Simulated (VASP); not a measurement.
Given:

```xyz
8
Lattice="4.4643 0.0000 0.0000 0.0000 4.4643 0.0000 0.0000 0.0000 4.4643" Properties=species:S:1:pos:R:3 pbc="T T T"
Mn     3.8516     2.8449     1.6195
Mn     1.6195     3.8516     2.8449
Mn     0.6127     0.6127     0.6127
Mn     2.8449     1.6195     3.8516
Si     0.6899     1.5422     2.9221
Si     2.9221     0.6899     1.5422
Si     3.7744     3.7744     3.7744
Si     1.5422     2.9221     0.6899
```
Starting moments (μB, in the order of the record's atoms Mn Mn Mn Mn Si Si Si Si): 0.9 0.9 0.9 0.9 0.0 0.0 0.0 0.0.

Method: PBEsol GGA, VASP's PBE PAW potentials (set 64) (plane waves; VASP). Settings: 480 eV cut-off, 10×10×10 Γ-centred mesh, first-order Methfessel-Paxton smearing of 0.10 eV, potentials Mn_pv Si.

The moments were started parallel, and other spin orders were not tried in this run.

Each row applies one change to this cell, which was relaxed at other settings and keeps the small stress of the first row; at a fixed cut-off the stress holds a Pulay part, so it need not integrate to ΔE exactly. Stress is in GPa, positive when the cell is compressed. The moment is the total for the cell of four Mn and four Si. In the relaxed rows the largest force is only what was left when the relaxation stopped, so it follows no trend with strain and only its order of magnitude can be estimated.

```csv
change,ΔE (meV/atom),σxx,σyy,σzz,"largest shear component, with its sign (GPa)",largest force (eV/Å),moment (μB)
none,0.0,0.99,0.99,0.99,0.00,0.006,3.66
isotropic strain of +0.5 % with the ions relaxed,0.4,-2.21,-2.21,-2.21,0.00,0.000,3.82
isotropic strain of -0.5 % with the ions relaxed,(withheld),(withheld),(withheld),(withheld),(withheld),(withheld),(withheld)
isotropic strain of +1.0 % with the ions relaxed,4.1,-5.23,-5.23,-5.23,0.00,0.002,3.92
isotropic strain of -1.0 % with the ions relaxed,9.5,8.07,8.07,8.07,0.00,0.002,3.33
isotropic strain of +1.5 % with the ions relaxed,11.0,-8.10,-8.10,-8.10,0.00,0.003,3.98
isotropic strain of -1.5 % with the ions relaxed,19.9,12.06,12.06,12.06,0.00,0.003,3.18
isotropic strain of +2.0 % with the ions relaxed,20.9,-10.82,-10.82,-10.82,0.00,0.003,4.00
isotropic strain of -2.0 % with the ions relaxed,34.3,16.34,16.34,16.34,0.00,0.003,3.01
isotropic strain of +2.5 % with the ions relaxed,(withheld),(withheld),(withheld),(withheld),(withheld),(withheld),(withheld)
isotropic strain of -2.5 % with the ions relaxed,53.0,20.87,20.87,20.87,0.00,0.005,2.79
isotropic strain of +3.0 % with the ions relaxed,49.6,-15.68,-15.68,-15.68,0.00,0.000,4.00
isotropic strain of -3.0 % with the ions relaxed,76.1,25.77,25.77,25.77,0.00,0.000,2.60
```

Complete the blanks.

- isotropic strain of +2.5 % with the ions relaxed, ΔE (meV/atom): 33.9
- isotropic strain of +2.5 % with the ions relaxed, σxx: -13.34
- isotropic strain of +2.5 % with the ions relaxed, σyy: -13.34
- isotropic strain of +2.5 % with the ions relaxed, σzz: -13.34
- isotropic strain of +2.5 % with the ions relaxed, largest shear component, with its sign (GPa): 0.00
- isotropic strain of +2.5 % with the ions relaxed, largest force (eV/Å): 0.005
- isotropic strain of +2.5 % with the ions relaxed, moment (μB): 4.00
- isotropic strain of -0.5 % with the ions relaxed, ΔE (meV/atom): 2.9
- isotropic strain of -0.5 % with the ions relaxed, σxx: 4.40
- isotropic strain of -0.5 % with the ions relaxed, σyy: 4.40
- isotropic strain of -0.5 % with the ions relaxed, σzz: 4.40
- isotropic strain of -0.5 % with the ions relaxed, largest shear component, with its sign (GPa): 0.00
- isotropic strain of -0.5 % with the ions relaxed, largest force (eV/Å): 0.001
- isotropic strain of -0.5 % with the ions relaxed, moment (μB): 3.49

Failed runs are left out, and for metals the shear rows, which the mesh's noise covers.

The compound is MnSi in the B20 structure.
